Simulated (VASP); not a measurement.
# CuF (P4/mmm) in VASP: notebook, part 2 of 2

VASP 6.6.1. The steps go on from the part before.

**3. Density of states, r2SCAN+D3(BJ)+U**

The input, INCAR:

```
SYSTEM = CuF
PREC = Accurate ; ENCUT = 520
EDIFF = 1E-6 ; ISMEAR = -5
SIGMA = 0.05 ; LREAL = .False.
LASPH = .True. ; NELM = 100
ALGO = Normal ; ISIF = 2
LWAVE = .False. ; LCHARG = .False.
LMAXMIX = 4 ; LDAU = .True.
LDAUTYPE = 2 ; LDAUL = 2 -1
LDAUU = 3 0 ; LDAUJ = 0 0
LDAUPRINT = 1 ; METAGGA = R2SCAN
LMIXTAU = .True. ; IVDW = 12
VDW_S6 = 1.0 ; VDW_S8 = 0.78981345
VDW_A1 = 0.49484001 ; VDW_A2 = 5.73083694
LORBIT = 10 ; NEDOS = 1001
```

The input, CuF.cif:

```cif
data_CuF
_cell_length_a 2.47100655
_cell_length_b 2.47100655
_cell_length_c 3.41650139
_cell_angle_alpha 90.00000000
_cell_angle_beta 90.00000000
_cell_angle_gamma 90.00000000
_space_group_name_H-M_alt 'P4/mmm'
_space_group_name_Hall '-P 4 2'
_space_group_IT_number 123
loop_
_space_group_symop_operation_xyz
'x,y,z'
'-x,-y,-z'
'-y,x,z'
'y,-x,-z'
'-x,-y,z'
'x,y,-z'
'y,-x,z'
'-y,x,-z'
'x,-y,-z'
'-x,y,z'
'-y,-x,-z'
'y,x,z'
'-x,y,-z'
'x,-y,z'
'y,x,-z'
'-y,-x,z'
loop_
_atom_site_label
_atom_site_type_symbol
_atom_site_symmetry_multiplicity
_atom_site_Wyckoff_symbol
_atom_site_fract_x
_atom_site_fract_y
_atom_site_fract_z
_atom_site_occupancy
Cu1 Cu 1 a 0.0000000000 0.0000000000 0.0000000000 1
F1 F 1 d 0.5000000000 0.5000000000 0.5000000000 1
```

The input, KPOINTS:

```
Automatic mesh
0
Gamma
  11 11 8
  0 0 0
```

The input, POSCAR:

```
Cu F 
 1.0000000000000000
     2.4710065499999998    0.0000000000000000    0.0000000000000000
     0.0000000000000000    2.4710065499999998    0.0000000000000000
     0.0000000000000000    0.0000000000000000    3.4165013900000001
 Cu  F  
   1   1
Cartesian
  0.0000000000000000  0.0000000000000000  0.0000000000000000
  1.2355032749999999  1.2355032749999999  1.7082506950000000
```

Potentials or basis: VASP PAW PBE potentials, release 64 (Cu, F).

Run with:

```sh
ase convert -i cif -o vasp CuF.cif POSCAR
cat potpaw_PBE.64/Cu/POTCAR potpaw_PBE.64/F/POTCAR > POTCAR
mpirun -np 1 vasp_std > vasp.out
```

OUTCAR:

```text
SYSTEM = CuF
   PREC = Accurate
   ENCUT = 520
   EDIFF = 1E-6
   ISMEAR = -5
   LREAL = .False.
   LASPH = .True.
   NELM = 100
   ISIF = 2
   METAGGA = R2SCAN
   IVDW = 12
   LORBIT = 10
 IVDW          = 12

 ion  position               nearest neighbor table
   1  0.000  0.000  0.000-
   2  0.500  0.500  0.500-

  LATTYP: Found a simple tetragonal cell.
 ALAT       =     2.4710065500
 C/A-ratio  =     1.3826355054

  Lattice vectors:

 A1 = (   2.4710065500,   0.0000000000,   0.0000000000)
 A2 = (   0.0000000000,   2.4710065500,   0.0000000000)
 A3 = (   0.0000000000,   0.0000000000,   3.4165013900)

Analysis of symmetry for initial positions (statically):
=====================================================================
 Subroutine PRICEL returns:
 Original cell was already a primitive cell.

 Routine SETGRP: Setting up the symmetry group for a
 simple tetragonal supercell.

 Subroutine GETGRP returns: Found 16 space group operations
 (whereof 16 operations were pure point group operations)
 out of a pool of 16 trial point group operations.

The static configuration has the point symmetry D_4h.

Analysis of symmetry for dynamics (positions and initial velocities):
[... 578 lines left out ...]
      3      -0.4054      2.00000
      4       1.0015      2.00000
      5       1.1266      2.00000
      6       1.4853      2.00000
      7       2.6266      2.00000
      8       2.6976      2.00000
      9       2.8586      2.00000
     10       4.7321      0.00000
     11      15.6962      0.00000
     12      18.3843      0.00000
     13      21.6344      0.00000

 [... further k-points ...]

------------------------ aborting loop because EDIFF is reached ----------------------------------------

 Edisp (eV)   -0.23764

 E8    (eV) :    -0.0706

  FORCE on cell =-STRESS in cart. coord.  units (eV):
  Direction    XX          YY          ZZ          XY          YZ          ZX
  --------------------------------------------------------------------------------------
  -------------------------------------------------------------------------------------
  Total       0.58390     0.58390    -3.45060     0.00000     0.00000     0.00000
  in kB      44.84525    44.84525  -265.01863     0.00000     0.00000     0.00000
  external pressure =      -58.44 kB  Pullay stress =        0.00 kB

 VOLUME and BASIS-vectors are now :
 -----------------------------------------------------------------------------
  energy-cutoff  :      520.00
  volume of cell :       20.86
      direct lattice vectors                 reciprocal lattice vectors
     2.471006550  0.000000000  0.000000000     0.404693383  0.000000000  0.000000000
     0.000000000  2.471006550  0.000000000     0.000000000  0.404693383  0.000000000
     0.000000000  0.000000000  3.416501390     0.000000000  0.000000000  0.292697086

 POSITION                                       TOTAL-FORCE (eV/Angst)
 -----------------------------------------------------------------------------------
      0.00000      0.00000      0.00000         0.000000      0.000000      0.000000
      1.23550      1.23550      1.70825         0.000000      0.000000      0.000000
 -----------------------------------------------------------------------------------
    total drift:                                0.000000     -0.000000     -0.000000

  FREE ENERGIE OF THE ION-ELECTRON SYSTEM (eV)
  ---------------------------------------------------
  free  energy   TOTEN  =       -14.9656543252 eV

  energy  without entropy=      -14.9656543252  energy(sigma->0) =      -14.96565433

 total charge

# of ion       s       p       d       tot
------------------------------------------
    1        0.214   0.158   9.491   9.863
    2        1.751   4.305   0.000   6.056
--------------------------------------------------
tot          1.965   4.463   9.491  15.919
```

OSZICAR:

```text
N       E                     dE             d eps       ncg     rms          rms(c)
DAV:   1     0.113714775775E+03    0.11371E+03   -0.10039E+04  2907   0.222E+03
DAV:   2    -0.985704535471E+01   -0.12357E+03   -0.11387E+03  2811   0.365E+02
DAV:   3    -0.193730461879E+02   -0.95160E+01   -0.92215E+01  3151   0.113E+02
DAV:   4    -0.195138797576E+02   -0.14083E+00   -0.14059E+00  3076   0.132E+01
DAV:   5    -0.195159327128E+02   -0.20530E-02   -0.20528E-02  3405   0.162E+00    0.566E+00
DAV:   6    -0.153394455546E+02    0.41765E+01   -0.79853E+00  3255   0.794E+01    0.530E+00
DAV:   7    -0.146698268517E+02    0.66962E+00   -0.23785E+00  3280   0.536E+01    0.145E+00
DAV:   8    -0.147247999352E+02   -0.54973E-01   -0.22572E-01  3392   0.924E+00    0.687E-01
DAV:   9    -0.146398361254E+02    0.84964E-01   -0.11845E-01  3353   0.587E+00    0.552E-01
DAV:  10    -0.147277350894E+02   -0.87899E-01   -0.61634E-02  2735   0.334E+00    0.562E-02
DAV:  11    -0.147279244544E+02   -0.18937E-03   -0.57882E-04  3853   0.383E-01    0.392E-02
DAV:  12    -0.147278958061E+02    0.28648E-04   -0.26050E-04  3228   0.421E-01    0.216E-02
DAV:  13    -0.147279936101E+02   -0.97804E-04   -0.54387E-05  2846   0.104E-01    0.112E-02
DAV:  14    -0.147280151919E+02   -0.21582E-04   -0.24819E-05  3552   0.104E-01    0.885E-04
DAV:  15    -0.147280139469E+02    0.12451E-05   -0.81258E-07  2060   0.135E-02    0.134E-03
DAV:  16    -0.147280158861E+02   -0.19393E-05   -0.66810E-07  1925   0.150E-02    0.557E-04
DAV:  17    -0.147280153190E+02    0.56710E-06   -0.10008E-07  1480   0.787E-03
   1 F= -.14965654E+02 E0= -.14965654E+02  d E =0.000000E+00
```

Wall time 2.4 min (1 thread of Intel Xeon Platinum 8259CL at 2.50GHz (Skylake/Cascade Lake), shared host); peak memory 0.16 GiB.

Results:

* Free energy: -14.9657 eV
* Pressure: -5.8 GPa
* Band gap on the k mesh: none (metal or under the smearing width)
* Valence electrons inside the program's atomic spheres: Cu 9.86; F 6.06
* Dispersion energy per atom: -0.119 eV

Stress tensor (GPa, compression positive):
```
  4.48   0.00   0.00
  0.00   4.48   0.00
  0.00   0.00 -26.50
```

States per cell in windows of 1 eV (zero at the Fermi level; states under -8 eV left out):
```
from (eV)  total  Cu1_d  F2_p  Cu1_s  Cu1_p  F2_s  F2_d
     -8.0   0.01   0.00  0.00   0.00   0.00  0.00  0.00
     -7.0   0.30   0.01  0.15   0.04   0.01  0.00  0.00
     -6.0   1.95   0.13  1.11   0.08   0.05  0.00  0.00
     -5.0   1.72   0.21  1.04   0.01   0.03  0.00  0.00
     -4.0   0.99   0.12  0.65   0.01   0.01  0.00  0.00
     -3.0   2.21   1.14  0.78   0.03   0.01  0.00  0.00
     -2.0   3.56   3.15  0.18   0.03   0.03  0.01  0.00
     -1.0   5.40   4.84  0.41   0.01   0.01  0.00  0.00
      0.0   0.06   0.03  0.01   0.02   0.00  0.00  0.00
      1.0   0.14   0.03  0.03   0.04   0.01  0.01  0.00
      2.0   0.23   0.03  0.05   0.07   0.02  0.01  0.00
      3.0   0.45   0.04  0.11   0.15   0.04  0.01  0.00
      4.0   0.42   0.02  0.07   0.13   0.07  0.01  0.00
      5.0   0.37   0.02  0.04   0.12   0.07  0.00  0.00
      6.0   0.19   0.01  0.02   0.05   0.05  0.00  0.00
      7.0   0.33   0.02  0.03   0.07   0.10  0.00  0.00
```

Eigenvalues of the final occupation matrices:
```
    site  spin  trace               eigenvalues
site 1 d     1   4.76  0.92 0.93 0.96 0.97 0.97
site 1 d     2   4.76  0.92 0.93 0.96 0.97 0.97
```

Caveat: the PAW data sets were made with another functional, which shifts forces and pressure a little; the run has no spin polarisation; U without spin polarisation on a metal has little footing; pairwise dispersion overbinds metals, which lowers pressure and volume; tetrahedron occupations give inexact forces and stress in metals.

**4. For comparison**

An earlier run on the cell as given: functional PBE; potentials or basis VASP PAW PBE potentials, release 64 (Cu, F); cutoff 520 eV; k mesh 11 × 11 × 8; occupations fermi-dirac, width 0.05 eV; no spin polarisation.

- Pressure: 4.3 GPa
- Band gap on the k mesh: none (metal or under the smearing width)

**5. The runs side by side**

| task | level | U | cell | smearing | gap on the mesh (eV) | pressure (GPa) |
| --- | --- | --- | --- | --- | --- | --- |
| density of states | rSCAN | - | cell strained at random at fixed volume | tetrahedron | none | -2.6 |
| density of states | r2SCAN+D3(BJ)+U | Cu d U = 3 eV | as given | tetrahedron | none | -5.8 |
| single point | PBE | - | as given | fermi-dirac 0.05 eV | none | 4.3 |

Alike in all rows: potentials or basis VASP PAW PBE potentials, release 64 (Cu, F); no spin polarisation; k mesh 11 × 11 × 8; cutoff (eV) 520.

Caveats: the run has no spin polarisation; the PAW data sets were made with another functional, which shifts forces and pressure a little (some runs); semilocal functionals often make such compounds metallic where correlation or magnetic order opens a gap, which also shifts bond lengths (some runs); tetrahedron occupations give inexact forces and stress in metals (some runs); U without spin polarisation on a metal has little footing (some runs); pairwise dispersion overbinds metals, which lowers pressure and volume (some runs).

Absolute energies hang on the potentials; compare differences alone.
